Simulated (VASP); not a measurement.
Level of theory: r2SCAN meta-GGA, VASP's PBE PAW potentials (set 64) (plane waves; VASP). For the first row: Run with 400 eV cut-off, 14×14×14 Γ-centred mesh, tetrahedra with Blöchl corrections, potentials Al Ni.

```json
[
 {"system": "AlNi (space group P4/mmm)", "energy (eV/atom)": "-10.0333"},
 {"system": "Al (fcc)", "energy (eV/atom)": "-6.7382"},
 {"system": "Ni (fcc)", "energy (eV/atom)": "-11.9422"}
]
```

The references are the elements' solids at the same level; no temperature or zero-point terms are added.

Question: What is the formation energy per atom of AlNi?

Answer: The references average (1×(-6.7382) + 1×(-11.9422))/2 = -9.3402 eV, so the formation energy is -10.0333 − (-9.3402) = -0.693 eV/atom.
